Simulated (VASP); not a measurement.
VASP input:

File KPOINTS:
```
Automatic mesh
0
Gamma
6 6 6
0 0 0
```

**INCAR**
```
SYSTEM = NaCl
PREC = Accurate
ENCUT = 400
EDIFF = 1E-6
NELM = 100
ALGO = Normal
LREAL = .FALSE.
LASPH = .TRUE.
ISMEAR = 1
SIGMA = 0.2
GGA = PE
LWAVE = .FALSE.
LCHARG = .FALSE.
ISIF = 2
```

File POSCAR:
```
NaCl
1
    0.0000000000     2.8764000000     2.8764000000
    2.8764000000     0.0000000000     2.8764000000
    2.8764000000     2.8764000000     0.0000000000
Na Cl
1 1
Direct
  0.0000000000   0.0000000000   0.0000000000
  0.5000000000   0.5000000000   0.5000000000
```

POTCAR, in this order: Na_pv Cl (PBE.64 set). Program: vasp_std.

One choice in this input is risky. Which, and does it do harm here?

The risk: Methfessel-Paxton smearing was used on a material with a gap. Here it does slight harm: the run (PBE GGA, plane waves, VASP's PBE PAW potentials (set 64)) converges, but the Fermi level lands just above the valence band top, so occupations there stray from 2. The free energy comes out slightly too high, and the pressure is -0.88 GPa instead of the -0.84 GPa found with Gaussian smearing of 0.05 eV.
File OSZICAR:
```
       N       E                     dE             d eps       ncg     rms          rms(c)
DAV:   1     0.786753186183E+02    0.78675E+02   -0.66826E+03   360   0.103E+03
DAV:   2     0.323163048122E+00   -0.78352E+02   -0.71759E+02   379   0.239E+02
DAV:   3    -0.681136683796E+01   -0.71345E+01   -0.70834E+01   418   0.750E+01
DAV:   4    -0.697743575769E+01   -0.16607E+00   -0.16646E+00   406   0.121E+01
DAV:   5    -0.698137052372E+01   -0.39348E-02   -0.39340E-02   449   0.187E+00    0.210E+00
DAV:   6    -0.677703263065E+01    0.20434E+00   -0.41941E-01   406   0.416E+00    0.157E+00
DAV:   7    -0.676468204613E+01    0.12351E-01   -0.93042E-02   449   0.198E+00    0.107E+00
DAV:   8    -0.677071921140E+01   -0.60372E-02   -0.10630E-02   361   0.105E+00    0.248E-01
DAV:   9    -0.677067652163E+01    0.42690E-04   -0.19919E-04   433   0.134E-01    0.144E-01
DAV:  10    -0.677086776974E+01   -0.19125E-03   -0.39322E-04   361   0.160E-01    0.561E-02
DAV:  11    -0.677085821320E+01    0.95565E-05   -0.19496E-05   421   0.399E-02    0.127E-02
DAV:  12    -0.677085792731E+01    0.28589E-06   -0.18948E-06   373   0.131E-02
   1 F= -.67708579E+01 E0= -.67745799E+01  d E =0.111660E-01
```

The compound is NaCl in the rock salt structure. The cell was not relaxed at this level.
